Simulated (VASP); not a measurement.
Level of theory: PBEsol GGA, VASP's PBE PAW potentials (set 64) (plane waves; VASP).

VASP input:

File POSCAR:
```
TiS2
1
    1.5257270015    -2.6426374254    -0.0000000000
    1.5257270015     2.6426374254     0.0000000000
    0.0000000000    -0.0000000000     4.9653154784
Ti S
1 2
Direct
  0.0000000000   0.0000000000   0.0000000000
  0.3333330000   0.6666670000   0.2982848246
  0.6666670000   0.3333330000   0.7017151754
```

### INCAR
```
! general
SYSTEM   =  TiS2
PREC     =  Accurate
ENCUT    =  480
LREAL    =  .False.
LASPH    =  .True.   ! aspherical one-centre terms

! electronic loop
EDIFF    =  1E-7   ! SCF stop (eV)
NELM     =  100
ALGO     =  Normal
LMAXMIX  =  4   ! l cut-off of mixed one-centre charges

! smearing
ISMEAR   =  1
SIGMA    =  0.1

! functional
GGA      =  PS   ! PBEsol

! ions
IBRION   =  2
NSW      =  40   ! most ionic steps
ISIF     =  3   ! ions, shape and volume
EDIFFG   =  -0.01   ! ionic stop
PSTRESS  =  300   ! kbar

! output
LWAVE    =  .False.
LCHARG   =  .False.
```

KPOINTS:
```
Automatic mesh
0
Gamma
10 10 6
0 0 0
```

POTCAR, in this order: Ti_sv S (PBE.64 set). Program: vasp_std.

The resulting files:

OSZICAR:
```
       N       E                     dE             d eps       ncg     rms          rms(c)
DAV:   1     0.203901037798E+03    0.20390E+03   -0.11864E+04  2304   0.154E+03
DAV:   2    -0.255846947490E+01   -0.20646E+03   -0.20470E+03  2464   0.401E+02
DAV:   3    -0.217414487014E+02   -0.19183E+02   -0.18895E+02  3520   0.107E+02
DAV:   4    -0.222701164683E+02   -0.52867E+00   -0.52269E+00  2904   0.183E+01
DAV:   5    -0.222844110461E+02   -0.14295E-01   -0.14294E-01  3640   0.278E+00    0.203E+01
DAV:   6    -0.207871587682E+02    0.14973E+01   -0.23156E+01  3016   0.445E+01    0.102E+01
DAV:   7    -0.203068251624E+02    0.48033E+00   -0.10920E+01  3128   0.255E+01    0.713E+00
DAV:   8    -0.201612754635E+02    0.14555E+00   -0.15739E+00  3056   0.113E+01    0.217E+00
DAV:   9    -0.201617031216E+02   -0.42766E-03   -0.54610E-02  3104   0.241E+00    0.602E-01
DAV:  10    -0.201613994112E+02    0.30371E-03   -0.10235E-02  3024   0.969E-01    0.173E-01
DAV:  11    -0.201614957870E+02   -0.96376E-04   -0.89424E-04  2696   0.295E-01    0.883E-02
DAV:  12    -0.201614526054E+02    0.43182E-04   -0.30925E-04  3104   0.163E-01    0.305E-02
DAV:  13    -0.201614619826E+02   -0.93772E-05   -0.35094E-05  2768   0.637E-02    0.136E-02
DAV:  14    -0.201614601452E+02    0.18374E-05   -0.50097E-06  2912   0.233E-02    0.396E-03
DAV:  15    -0.201614604011E+02   -0.25599E-06   -0.35689E-07  2728   0.481E-03    0.228E-03
DAV:  16    -0.201614603619E+02    0.39244E-07   -0.16910E-08  1592   0.122E-03
   1 F= -.12664211E+02 E0= -.12664152E+02  d E =-.126642E+02
       N       E                     dE             d eps       ncg     rms          rms(c)
DAV:   1    -0.201492383744E+02    0.12222E-01   -0.14521E-02  2944   0.163E+00    0.230E-01
DAV:   2    -0.201488780062E+02    0.36037E-03   -0.44931E-03  2536   0.740E-01    0.834E-02
DAV:   3    -0.201487359590E+02    0.14205E-03   -0.17670E-03  3000   0.299E-01    0.509E-02
DAV:   4    -0.201487030714E+02    0.32888E-04   -0.30432E-04  2872   0.171E-01    0.179E-02
DAV:   5    -0.201487108965E+02   -0.78251E-05   -0.25910E-05  3000   0.390E-02    0.124E-02
DAV:   6    -0.201487154257E+02   -0.45292E-05   -0.57336E-06  3704   0.138E-02    0.823E-03
DAV:   7    -0.201487187122E+02   -0.32865E-05   -0.34827E-06  3056   0.127E-02    0.133E-03
DAV:   8    -0.201487190536E+02   -0.34140E-06   -0.13341E-06  3272   0.589E-03    0.159E-03
DAV:   9    -0.201487192513E+02   -0.19768E-06   -0.11270E-07  1488   0.331E-03    0.505E-04
DAV:  10    -0.201487192102E+02    0.41056E-07   -0.10467E-08  1192   0.102E-03
   2 F= -.12664217E+02 E0= -.12664171E+02  d E =-.579068E-05
       N       E                     dE             d eps       ncg     rms          rms(c)
DAV:   1    -0.201546945542E+02   -0.59753E-02   -0.30646E-03  2944   0.750E-01    0.106E-01
DAV:   2    -0.201546204950E+02    0.74059E-04   -0.95828E-04  2520   0.341E-01    0.384E-02
DAV:   3    -0.201545903777E+02    0.30117E-04   -0.37588E-04  3000   0.138E-01    0.234E-02
DAV:   4    -0.201545833058E+02    0.70719E-05   -0.63885E-05  2864   0.781E-02    0.820E-03
DAV:   5    -0.201545841151E+02   -0.80930E-06   -0.54988E-06  3000   0.179E-02    0.571E-03
DAV:   6    -0.201545845452E+02   -0.43007E-06   -0.12073E-06  3464   0.637E-03    0.379E-03
DAV:   7    -0.201545845609E+02   -0.15704E-07   -0.76738E-07  2936   0.593E-03
   3 F= -.12664231E+02 E0= -.12664179E+02  d E =-.198267E-04
       N       E                     dE             d eps       ncg     rms          rms(c)
DAV:   1    -0.201528440582E+02    0.17405E-02   -0.24017E-03  2360   0.498E-01    0.365E-02
DAV:   2    -0.201528390578E+02    0.50004E-05   -0.17118E-04  2600   0.117E-01    0.252E-02
DAV:   3    -0.201528341429E+02    0.49149E-05   -0.78672E-06  3552   0.269E-02    0.136E-02
DAV:   4    -0.201528331573E+02    0.98559E-06   -0.42350E-06  3360   0.136E-02    0.368E-03
DAV:   5    -0.201528331814E+02   -0.24129E-07   -0.15991E-06  3024   0.101E-02    0.309E-03
DAV:   6    -0.201528333188E+02   -0.13733E-06   -0.18290E-07  1368   0.445E-03    0.740E-04
DAV:   7    -0.201528333458E+02   -0.27039E-07   -0.45297E-08  1176   0.179E-03
   4 F= -.12664241E+02 E0= -.12664203E+02  d E =-.944217E-05
```

File OUTCAR:
```
------------------------ aborting loop because EDIFF is reached ----------------------------------------
  FORCE on cell =-STRESS in cart. coord.  units (eV):
  Direction    XX          YY          ZZ          XY          YZ          ZX
  --------------------------------------------------------------------------------------
  Total        7.4897471      7.4897534      7.4778856     -0.0000000      0.0000000      0.0000000
  in kB      300.0462515    300.0465031    299.5710671     -0.0000000      0.0000000      0.0000000
  external PRESSURE =      -0.1120594 kB  Pullay stress =     300.0000000 kB
  volume of cell :       39.99
      direct lattice vectors                 reciprocal lattice vectors
     1.524796039 -2.641025317 -0.000000000     0.327912709 -0.189320412  0.000000000
     1.524796039  2.641025317  0.000000000     0.327912709  0.189320412  0.000000000
    -0.000000000 -0.000000000  4.965639847     0.000000000 -0.000000000  0.201383916
  FREE ENERGIE OF THE ION-ELECTRON SYSTEM (eV)
  ---------------------------------------------------
  free  energy   TOTEN  =       -20.1528333458 eV

  energy  without entropy=      -20.1527194150  energy(sigma->0) =      -20.15279537
  enthalpy is  TOTEN    =       -12.6642407394 eV   P V=        7.4885926064

 reached required accuracy - stopping structural energy minimisation
```
(Selected blocks of OUTCAR.)

File CONTCAR:
```
TiS2
   1.00000000000000
     1.5247960385066908   -2.6410253170406053   -0.0000000000000000
     1.5247960385066908    2.6410253170406053    0.0000000000000000
    -0.0000000000000000   -0.0000000000000000    4.9656398471531071
  Ti              S
     1     2
Direct
     0.0000000000000000    0.0000000000000000    0.0000000000000000
     0.3333330000000032    0.6666669999999968    0.2985047063570766
     0.6666669999999968    0.3333330000000032    0.7014952936429235
```

Without a dispersion term in the relaxation, distances and binding between the weakly bound layers, chains or molecules are unreliable, and so is what depends on them.

The compound is TiS2 in the 1T layered structure. This run relaxes it under an external pressure of 30 GPa. Symmetry was kept, so distortions that lower it aren't found.
